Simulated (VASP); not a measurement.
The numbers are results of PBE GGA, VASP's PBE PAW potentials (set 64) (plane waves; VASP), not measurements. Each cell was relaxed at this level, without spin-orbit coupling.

Question: Which of these comes out without a gap?
A. BaZrO3, Pm-3m (221)
B. Li2S, Fm-3m (225)
C. RuAl, Pm-3m (221)
D. ZnO, P6_3mc (186)

Answer: C, RuAl, Pm-3m (221). The others have gaps of 0.72 eV (ZnO, P6_3mc (186)), 3.12 eV (BaZrO3, Pm-3m (221)), 3.39 eV (Li2S, Fm-3m (225)).
